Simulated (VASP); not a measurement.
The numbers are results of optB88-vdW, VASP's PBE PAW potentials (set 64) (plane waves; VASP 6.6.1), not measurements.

VASP input:

File KPOINTS:
```
k-points along high-symmetry lines
10
Line-mode
Reciprocal
  0.000000   0.000000   0.000000 ! GAMMA
  0.000000   0.500000   0.000000 ! X

  0.000000   0.500000   0.000000 ! X
  0.500000   0.500000   0.000000 ! M

  0.500000   0.500000   0.000000 ! M
  0.000000   0.000000   0.000000 ! GAMMA

  0.000000   0.000000   0.000000 ! GAMMA
  0.000000   0.000000   0.500000 ! Z

  0.000000   0.000000   0.500000 ! Z
  0.000000   0.500000   0.500000 ! R

  0.000000   0.500000   0.500000 ! R
  0.500000   0.500000   0.500000 ! A

  0.500000   0.500000   0.500000 ! A
  0.000000   0.000000   0.500000 ! Z

  0.000000   0.500000   0.000000 ! X
  0.000000   0.500000   0.500000 ! R

  0.500000   0.500000   0.000000 ! M
  0.500000   0.500000   0.500000 ! A
```

**INCAR**
```
AGGAC = 0.0
ALGO = Normal
EDIFF = 1E-7
ENCUT = 520
GGA = BO
ICHARG = 11
ISMEAR = 0
LASPH = .True.
LCHARG = .False.
LMAXMIX = 6
LORBIT = 11
LREAL = .False.
LUSE_VDW = .True.
LWAVE = .False.
NELM = 100
PARAM1 = 0.1833333333
PARAM2 = 0.22
PREC = Accurate
SIGMA = 0.05
SYSTEM = CuAu
```

POSCAR:
```
CuAu
1
    2.8901151831     0.0000000000    -0.0000000000
    0.0000000000     2.8901151831    -0.0000000000
    0.0000000000     0.0000000000     3.5950413939
Cu Au
1 1
Direct
  0.0000000000   0.0000000000   0.0000000000
  0.5000000000   0.5000000000   0.5000000000
```

POTCAR, in this order: Cu Au (PBE.64 set). Program: vasp_std. Read from the step before: CHGCAR.

Output of the run:

**OUTCAR**
```
 ion  position               nearest neighbor table
   1  0.000  0.000  0.000-   2 2.72   2 2.72   2 2.72   2 2.72   2 2.72   2 2.72   2 2.72   2 2.72
  LATTYP: Found a simple tetragonal cell.
 ALAT       =     2.8901151831
 C/A-ratio  =     1.2439093829
 Subroutine PRICEL returns:
 Original cell was already a primitive cell.
 Subroutine GETGRP returns: Found 16 space group operations
The static configuration has the point symmetry D_4h.
The dynamic configuration has the point symmetry D_4h.
 Subroutine INISYM returns: Found 16 space group operations
   k-points           NKPTS =     90   k-points in BZ     NKDIM =     90   number of bands    NBANDS=     15
   number of dos      NEDOS =    301   number of ions     NIONS =      2
   total plane-waves  NPLWV =  16128
   dimension x,y,z NGX =    24 NGY =   24 NGZ =   28
   dimension x,y,z NGXF=    48 NGYF=   48 NGZF=   56
   ions per type =               1   1
   PREC   = accura    normal or accurate (medium, high low for compatibility)
   ISTART =      0    job   : 0-new  1-cont  2-samecut
   ICHARG =     11    charge: 1-file 2-atom 10-const
   ISPIN  =      1    spin polarized calculation?
   LNONCOLLINEAR =      F non collinear calculations
   LSORBIT =      F    spin-orbit coupling
   INIWAV =      1    electr: 0-lowe 1-rand  2-diag
   ENCUT  =  520.0 eV  38.22 Ry    6.18 a.u.   5.37  5.37  6.68*2*pi/ulx,y,z
...
```

File OSZICAR:
```
       N       E                     dE             d eps       ncg     rms          rms(c)
DAV:   1     0.141864794010E+03    0.14186E+03   -0.11606E+04  2779   0.211E+03
DAV:   2     0.448323834125E+01   -0.13738E+03   -0.12973E+03  2791   0.341E+02
DAV:   3    -0.521487185862E+00   -0.50047E+01   -0.48587E+01  3261   0.748E+01
DAV:   4    -0.581027121943E+00   -0.59540E-01   -0.59518E-01  3336   0.708E+00
DAV:   5    -0.582929952129E+00   -0.19028E-02   -0.19025E-02  4001   0.133E+00
DAV:   6    -0.582970473306E+00   -0.40521E-04   -0.40522E-04  3490   0.121E-01
DAV:   7    -0.582971687129E+00   -0.12138E-05   -0.12135E-05  3922   0.174E-02
DAV:   8    -0.582971690235E+00   -0.31059E-08   -0.25393E-08  2637   0.118E-03
   1 F= -.58297169E+00 E0= -.58170187E+00  d E =-.253964E-02
```

### OUTCAR
```
 val. band max:        7.6672552354   @ k =   0.0556   0.5000   0.0000

 cond. band min:       7.7100030233   @ k =   0.1111   0.5000   0.0000



 k-point     1 :       0.0000    0.0000    0.0000
  band No.  band energies     occupation
      1      -1.2650      2.00000
      2       1.9014      2.00000
      3       2.0300      2.00000
      4       4.1285      2.00000
      5       4.1285      2.00000
      6       4.9970      2.00000
      7       5.4766      2.00000
      8       6.0722      2.00000
      9       6.4373      2.00000
     10       6.6441      2.00000
     11       6.6441      2.00000
     12      11.1109      0.00000
     13      16.7751      0.00000
     14      17.4112      0.00000
     15      17.4112      0.00000

 k-point     2 :       0.0000    0.0556    0.0000
  band No.  band energies     occupation
      1      -1.1974      2.00000
      2       1.9355      2.00000
      3       2.0642      2.00000
      4       4.0964      2.00000
      5       4.1444      2.00000
      6       4.9723      2.00000
      7       5.4862      2.00000
      8       6.0662      2.00000
      9       6.4062      2.00000
     10       6.5568      2.00000
     11       6.6290      2.00000
     12      11.2871      0.00000
     13      16.3844      0.00000
     14      17.3576      0.00000
     15      17.5286      0.00000

 k-point     3 :       0.0000    0.1111    0.0000
  band No.  band energies     occupation
      1      -0.9979      2.00000
      2       2.0196      2.00000
      3       2.1810      2.00000
      4       4.0021      2.00000
      5       4.1912      2.00000
      6       4.9003      2.00000
      7       5.5103      2.00000
      8       6.0527      2.00000
      9       6.3213      2.00000
     10       6.3388      2.00000
     11       6.5844      2.00000
     12      11.7713      0.00000
     13      15.3553      0.00000
     14      17.3245      0.00000
     15      17.8717      0.00000

...
```

The density is held fixed in this step, so its total energy and stress have no physical meaning. Unless said otherwise, spin-orbit coupling is left out, though it shifts the bands of the heavy elements here.

The compound is CuAu in the L1_0 structure. It was relaxed first. It is a metal: band 12 is partly filled near X, so the "val. band max" and "cond. band min" in the output are only the sampled levels just below and above this run's Fermi level, not the edges of a gap. That Fermi level comes from filling the k-points of the path alone, so it can differ from the crystal's, which has to be taken from the self-consistent run on a regular mesh.
